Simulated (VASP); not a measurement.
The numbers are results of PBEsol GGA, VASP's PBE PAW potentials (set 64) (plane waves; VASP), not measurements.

VASP input:

### INCAR
```
SYSTEM  =  InAs
PREC  =  Accurate; ENCUT  =  300; LREAL  =  .FALSE.
LASPH  =  .TRUE.
EDIFF  =  1E-6; NELM  =  100; ALGO  =  Normal
LMAXMIX  =  4
ISMEAR  =  -1; SIGMA  =  0.02
GGA  =  PS
IBRION  =  2; NSW  =  50; ISIF  =  3
EDIFFG  =  -0.01
LWAVE  =  .FALSE.; LCHARG  =  .FALSE.
```

### POSCAR
```
InAs
1.0
  0.0000000000   3.0300000000   3.0300000000
  3.0300000000   0.0000000000   3.0300000000
  3.0300000000   3.0300000000   0.0000000000
In As
1 1
Cart
  0.0027451800  -0.0117321600  -0.0147015600
  1.5122548200   1.5267321600   1.5297015600
```

### KPOINTS
```
K-points
0
G
 5 5 5
```

POTCAR, in this order: In_d As (PBE.64 set). Program: vasp_std.

At this cut-off the stress carries a Pulay error, which pulls relaxed volumes low. Unless said otherwise, spin-orbit coupling is left out, though it shifts the bands of the heavy elements here.

**Question.** Estimate the energy per atom (σ→0), volume per atom, band gap (on the k-mesh).

**Answer.** 
```yaml
energy per atom (σ→0): -4.219 eV/atom
band gap (on the k-mesh): none (metal, semimetal or under 0.01 eV)
volume_per_atom: 28.23 Å³/atom
```

**OSZICAR**
```
...
DAV:   6    -0.843879527331E+01   -0.51157E-07   -0.70652E-07   934   0.145E-02
   7 F= -.84387953E+01 E0= -.84384937E+01  d E =-.121534E-03
       N       E                     dE             d eps       ncg     rms          rms(c)
DAV:   1    -0.843883996624E+01   -0.44744E-04   -0.24562E-03  2393   0.485E-01    0.361E-02
DAV:   2    -0.843881116981E+01    0.28796E-04   -0.77425E-05  2111   0.146E-01    0.188E-02
DAV:   3    -0.843879999511E+01    0.11175E-04   -0.25908E-05  2130   0.987E-02    0.537E-03
DAV:   4    -0.843880030984E+01   -0.31472E-06   -0.43589E-06  1530   0.209E-02
   8 F= -.84388003E+01 E0= -.84385007E+01  d E =-.126571E-03
```

The structure is a typed InAs crystal. In the starting cell atoms are displaced from their ideal sites. This run relaxes it. The k-mesh is coarse (spacing up to 0.36 per Å, 2π included), so the numbers may not be converged in it. The run is one of a series of settings (EDIFFG = -0.01, IBRION = 2, ISIF = 3, NSW = 50 against the base run), some of them coarse on purpose.
